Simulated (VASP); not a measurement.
# HfGa2 (P6/mmm) in VASP: single point with r2SCAN

Aim: the single point of HfGa2 with r2SCAN.

Program: VASP 6.6.1. These are calculated values, not measurements. Logs are shortened: lines on timing, memory, paths and dates and some standing lists are left out, and cuts for length are marked.

## 1. The cell of the first run

It takes space group P6/mmm (No. 191, hexagonal). The conventional cell has a = 4.076 Å, b = 4.076 Å, c = 3.590 Å, α = 90.00°, β = 90.00°, γ = 120.00°. Hf (site symmetry 6/mmm) has 12 Ga at 2.96 Å and 2 Hf at 3.59 Å within 3.9 Å. Within 3.1 Å of Ga (site symmetry -6m2) lie 3 Ga at 2.35 Å and 6 Hf at 2.96 Å.

## 2. Single point, r2SCAN

Input file POSCAR:

```
HfGa2
1.0
    2.0378909407      3.5297306495      0.0000000000
   -2.0378909407      3.5297306495      0.0000000000
    0.0000000000      0.0000000000      3.5900684715
Hf Ga
1 2
Direct
    0.0000000000      0.0000000000      0.0000000000
    0.3333333333      0.3333333333      0.5000000000
    0.6666666667      0.6666666667      0.5000000000
```

Input file INCAR.step1:

```
SYSTEM = HfGa2
PREC = Accurate ; ENCUT = 520
ISMEAR = -1 ; SIGMA = 0.1
LREAL = .False. ; LASPH = .True.
NELM = 60 ; NBANDS = 25
GGA = PE ; ALGO = Normal
EDIFF = 1E-4 ; LWAVE = .True.
LCHARG = .False.
```

Input file INCAR.step2:

```
SYSTEM = HfGa2
PREC = Accurate ; ENCUT = 520
EDIFF = 1E-7 ; ISMEAR = -1
SIGMA = 0.1 ; LREAL = .False.
LASPH = .True. ; NELM = 60
ALGO = Normal ; ISIF = 2
LWAVE = .False. ; LCHARG = .False.
METAGGA = R2SCAN ; LMIXTAU = .True.
NBANDS = 25 ; ISTART = 1
```

Input file KPOINTS:

```
Automatic mesh
0
Gamma
  9 9 9
  0 0 0
```

Potentials or basis: VASP PAW PBE potentials, release 64 (Hf_pv, Ga_d).

On the command line:

```console
$ cat potpaw_PBE.64/Hf_pv/POTCAR potpaw_PBE.64/Ga_d/POTCAR > POTCAR
$ cp INCAR.step1 INCAR
$ mpirun -np 1 vasp_std > vasp.out
$ cp INCAR.step2 INCAR
$ mpirun -np 1 vasp_std > vasp.out
```

OUTCAR:

```text
SYSTEM = HfGa2
   PREC = Accurate
   ENCUT = 520
   EDIFF = 1E-7
   ISMEAR = -1
   LREAL = .False.
   LASPH = .True.
   NELM = 60
   ISIF = 2
   METAGGA = R2SCAN
   ISTART = 1

 ion  position               nearest neighbor table
   1  0.000  0.000  0.000-   2 2.96   3 2.96   2 2.96   3 2.96   3 2.96   3 2.96   3 2.96   3 2.96
                             2 2.96   2 2.96   2 2.96   2 2.96
   2  0.333  0.333  0.500-   3 2.35   3 2.35   3 2.35   1 2.96   1 2.96   1 2.96   1 2.96   1 2.96
                             1 2.96
   3  0.667  0.667  0.500-   2 2.35   2 2.35   2 2.35   1 2.96   1 2.96   1 2.96   1 2.96   1 2.96
                             1 2.96

  LATTYP: Found a hexagonal cell.
 ALAT       =     4.0757818813
 C/A-ratio  =     0.8808293908

  Lattice vectors:

 A1 = (   2.0378909407,  -3.5297306495,   0.0000000000)
 A2 = (   2.0378909407,   3.5297306495,   0.0000000000)
 A3 = (   0.0000000000,   0.0000000000,   3.5900684715)

Analysis of symmetry for initial positions (statically):
=====================================================================
 Subroutine PRICEL returns:
 Original cell was already a primitive cell.

 Routine SETGRP: Setting up the symmetry group for a
 hexagonal supercell.

 Subroutine GETGRP returns: Found 24 space group operations
 (whereof 24 operations were pure point group operations)
 out of a pool of 24 trial point group operations.

The static configuration has the point symmetry D_6h.

Analysis of symmetry for dynamics (positions and initial velocities):
=====================================================================
 Subroutine PRICEL returns:
 Original cell was already a primitive cell.

 Routine SETGRP: Setting up the symmetry group for a
 hexagonal supercell.

 Subroutine GETGRP returns: Found 24 space group operations
 (whereof 24 operations were pure point group operations)
 out of a pool of 24 trial point group operations.

The dynamic configuration has the point symmetry D_6h.

 Subroutine INISYM returns: Found 24 space group operations
 (whereof 24 operations are pure point group operations),
 and found     1 'primitive' translations

----------------------------------------------------------------------------------------

                                     Primitive cell

  volume of cell :      51.6482

  direct lattice vectors                    reciprocal lattice vectors
     2.037890941  3.529730649  0.000000000     0.245351697  0.141653868  0.000000000
    -2.037890941  3.529730649  0.000000000    -0.245351697  0.141653868  0.000000000
     0.000000000  0.000000000  3.590068471     0.000000000  0.000000000  0.278546219

  length of vectors
     4.075781881  4.075781881  3.590068471     0.283307736  0.283307736  0.278546219

  position of ions in fractional coordinates (direct lattice)
     0.000000000  0.000000000  0.000000000
     0.333333333  0.333333333  0.500000000
     0.666666667  0.666666667  0.500000000

  ion indices of the primitive-cell ions
   primitive index   ion index
                 1           1
                 2           2
                 3           3

----------------------------------------------------------------------------------------

 KPOINTS: Automatic mesh

Automatic generation of k-mesh.
 Grid dimensions read from file:
 generate k-points for:    9    9    9

 Generating k-lattice:

  Cartesian coordinates                     Fractional coordinates (reciprocal lattice)
     0.027261300  0.015739319  0.000000000     0.111111111  0.000000000  0.000000000
    -0.027261300  0.015739319  0.000000000     0.000000000  0.111111111  0.000000000
     0.000000000  0.000000000  0.030949580     0.000000000  0.000000000  0.111111111

  Length of vectors
     0.031478637  0.031478637  0.030949580

  Shift w.r.t. Gamma in fractional coordinates (k-lattice)
     0.000000000  0.000000000  0.000000000

 Subroutine IBZKPT returns following result:
 ===========================================

 Found     60 irreducible k-points:

 Following reciprocal coordinates:
            Coordinates               Weight
  0.000000  0.000000  0.000000      1.000000
  0.111111  0.000000  0.000000      6.000000
  0.222222 -0.000000  0.000000      6.000000
  0.333333  0.000000  0.000000      6.000000
  0.444444 -0.000000  0.000000      6.000000
  0.222222  0.111111  0.000000      6.000000
[... 16 lines left out ...]
 -0.444444  0.222222  0.111111     24.000000
 -0.333333  0.333333  0.111111      4.000000
 [... further k-points ...]
   k-points           NKPTS =     60   k-points in BZ     NKDIM =     60   number of bands    NBANDS=     25
   number of dos      NEDOS =    301   number of ions     NIONS =      3
   total plane-waves  NPLWV =  25200
   dimension x,y,z NGX =    30 NGY =   30 NGZ =   28
   dimension x,y,z NGXF=    60 NGYF=   60 NGZF=   56
   ions per type =               1   2
   NGX,Y,Z   is equivalent  to a cutoff of  12.24, 12.24, 12.97 a.u.
   NGXF,Y,Z  is equivalent  to a cutoff of  24.47, 24.47, 25.93 a.u.
 SYSTEM =  HfGa2
   PREC   = accura    normal or accurate (medium, high low for compatibility)
   ISTART =      1    job   : 0-new  1-cont  2-samecut
   ICHARG =      0    charge: 1-file 2-atom 10-const
   ISPIN  =      1    spin polarized calculation?
   LNONCOLLINEAR =      F non collinear calculations
   LSORBIT =      F    spin-orbit coupling
   LASPH  =      T    aspherical Exc in radial PAW
   ENCUT  =  520.0 eV  38.22 Ry    6.18 a.u.   7.58  7.58  6.68*2*pi/ulx,y,z
   NELM   =     60;   NELMIN=  2; NELMDL=  0     # of ELM steps
   EDIFF  = 0.1E-06   stopping-criterion for ELM
   LREAL  =      F    real-space projection
   EDIFFG = 0.1E-05   stopping-criterion for IOM
   NSW    =      0    number of steps for IOM
   IBRION =     -1    ionic relax: 0-MD 1-quasi-New 2-CG
   NFREE  =      0    steps in history (QN), initial steepest desc. (CG)
   ISIF   =      2    stress and relaxation
   ISYM   =      2    0-nonsym 1-usesym 2-fastsym
   POTIM  = 0.5000    time-step for ionic-motion
   TEBEG  =    0.0;   TEEND  =   0.0 temperature during run
   PSTRESS=    0.0 pullay stress
   NELECT =      36.0000    total number of electrons
   NUPDOWN=      -1.0000    fix difference up-down
   EMIN   =  10.00;   EMAX   =-10.00  energy-range for DOS
   EFERMI =   0.00;   METHOD = LEGACY
   ISMEAR =    -1;   SIGMA  =   0.10  broadening in eV -4-tet -1-fermi 0-gaus
   EFERMI_NEDOS =   21; number of points for ismear=-14 and -15
   IALGO  =     38    algorithm
   IMIX   =      4    mixing-type and parameters
     AMIX     =   0.40;   BMIX     =  1.00
     AMIX_MAG =   1.60;   BMIX_MAG =  1.00
  volume/ion in A,a.u.               =      17.22       116.18
  Fermi-wavevector in a.u.,A,eV,Ry     =   1.451523  2.742981 28.666373  2.106919
  Thomas-Fermi vector in A             =   2.569010
   LORBIT       =      0    0 simple, 1 ext, 2 COOP (PROOUT), +10 PAW based schemes
   METAGGA = R2SCAN    functional components
   LHFCALC =     F    Hartree Fock is set to
   AEXX    =    0.0000 exact exchange contribution
   IVDW    =     0    specifies the selected vdW correction
   LEPSILON=     F    determine dielectric tensor
   LRPA    =     F    only Hartree local field effects (RPA)
 non-spin polarized calculation
  energy-cutoff  :      520.00
  volume of cell :       51.65
 maximum number of plane-waves:      1408
   NGX = 15   NGY = 15   NGZ = 13

 number of electron      35.9999995 magnetization

 Free energy of the ion-electron system (eV)
  ---------------------------------------------------
  ext. energy  EPLUGINS =         0.00000000
  ---------------------------------------------------
  free energy    TOTEN  =       -69.17268659 eV

  energy without entropy =      -69.15368628  energy(sigma->0) =      -69.16318643

 E-fermi :   6.8656     XC(G=0): -12.9871

 val. band max:        6.8160409260   @ k =  -0.3333   0.3333   0.0000
 cond. band min:       6.8663009575   @ k =  -0.4444   0.2222   0.0000
 fundamental gap:      0.0502600315
 Fermi energy:         6.8655653787

 k-point     1 :       0.0000    0.0000    0.0000
  band No.  band energies     occupation
      1     -25.7755      2.00000
      2     -25.7755      2.00000
      3     -25.6818      2.00000
      4      -9.2822      2.00000
      5      -9.1633      2.00000
      6      -9.1633      2.00000
[... 17 lines left out ...]
     24      11.9987      0.00000
     25      12.3567      0.00000

 k-point     2 :       0.1111    0.0000    0.0000
  band No.  band energies     occupation
      1     -25.7819      2.00000
      2     -25.7770      2.00000
      3     -25.6812      2.00000
      4      -9.2814      2.00000
      5      -9.2150      2.00000
      6      -9.2046      2.00000
[... 17 lines left out ...]
     24      12.1929      0.00000
     25      13.0531      0.00000

 k-point     3 :       0.2222   -0.0000    0.0000
  band No.  band energies     occupation
      1     -25.7980      2.00000
      2     -25.7807      2.00000
      3     -25.6796      2.00000
      4      -9.3277      2.00000
      5      -9.2950      2.00000
      6      -9.2219      2.00000
[... 17 lines left out ...]
     24      12.3957      0.00000
     25      14.5536      0.00000

 k-point     4 :       0.3333    0.0000    0.0000
  band No.  band energies     occupation
      1     -25.8161      2.00000
      2     -25.7849      2.00000
      3     -25.6779      2.00000
      4      -9.3991      2.00000
      5      -9.3566      2.00000
      6      -9.1990      2.00000
[... 17 lines left out ...]
     24      13.7285      0.00000
     25      14.1424      0.00000
[... 477 lines left out ...]
 k-point    22 :       0.4444    0.2222    0.1111
  band No.  band energies     occupation
      1     -25.8149      2.00000
      2     -25.7921      2.00000
      3     -25.6934      2.00000
      4      -9.4811      2.00000
      5      -9.2887      2.00000
      6      -9.2137      2.00000
[... 17 lines left out ...]
     24      14.1118      0.00000
     25      14.1719      0.00000

 k-point    23 :      -0.4444    0.2222    0.1111
  band No.  band energies     occupation
      1     -25.8189      2.00000
      2     -25.7991      2.00000
      3     -25.6924      2.00000
      4      -9.5250      2.00000
      5      -9.2862      2.00000
      6      -9.2098      2.00000
[... 17 lines left out ...]
     24      14.4533      0.00000
     25      14.6719      0.00000

 k-point    24 :      -0.3333    0.3333    0.1111
  band No.  band energies     occupation
      1     -25.8109      2.00000
      2     -25.8109      2.00000
      3     -25.6921      2.00000
      4      -9.5468      2.00000
      5      -9.2421      2.00000
      6      -9.2421      2.00000
[... 17 lines left out ...]
     24      13.4163      0.00000
     25      15.4886      0.00000

 [... further k-points ...]

------------------------ aborting loop because EDIFF is reached ----------------------------------------

  FORCE on cell =-STRESS in cart. coord.  units (eV):
  Direction    XX          YY          ZZ          XY          YZ          ZX
  --------------------------------------------------------------------------------------
  -------------------------------------------------------------------------------------
  Total       -0.0971135     -0.0971135     -0.1324581      0.0000000      0.0000000     -0.0000000
  in kB       -3.0125546     -3.0125546     -4.1089776      0.0000000      0.0000000     -0.0000000
  external PRESSURE =      -3.3780289 kB  Pullay stress =       0.0000000 kB

 VOLUME and BASIS-vectors are now :
 -----------------------------------------------------------------------------
  energy-cutoff  :      520.00
  volume of cell :       51.65
      direct lattice vectors                 reciprocal lattice vectors
     2.037890941  3.529730649  0.000000000     0.245351697  0.141653868  0.000000000
    -2.037890941  3.529730649  0.000000000    -0.245351697  0.141653868  0.000000000
     0.000000000  0.000000000  3.590068471     0.000000000  0.000000000  0.278546219

 POSITION                                       TOTAL-FORCE (eV/Angst)
 -----------------------------------------------------------------------------------
      0.00000      0.00000      0.00000         0.000000      0.000000      0.000000
      0.00000      2.35315      1.79503        -0.000000     -0.000000      0.000000
      0.00000      4.70631      1.79503        -0.000000      0.000000      0.000000
 -----------------------------------------------------------------------------------
    total drift:                               -0.000000      0.000000     -0.000000

  FREE ENERGIE OF THE ION-ELECTRON SYSTEM (eV)
  ---------------------------------------------------
  free  energy   TOTEN  =       -69.1726865889 eV

  energy  without entropy=      -69.1536862775  energy(sigma->0) =      -69.16318643
```

It took 3.6 min on 1 thread of Intel Xeon Platinum 8375C at 2.90GHz (Ice Lake), shared host; peak memory 0.22 GiB.

Results:

* Free energy: -69.1727 eV
* Pressure: -0.3 GPa
* Band gap on the k mesh: zero (bands 18 and 19 overlap by 0.83 eV)

Caveat: the PAW data sets were made with another functional, which shifts forces and pressure a little; spin-orbit coupling is left out, which moves the levels of the heavy elements.
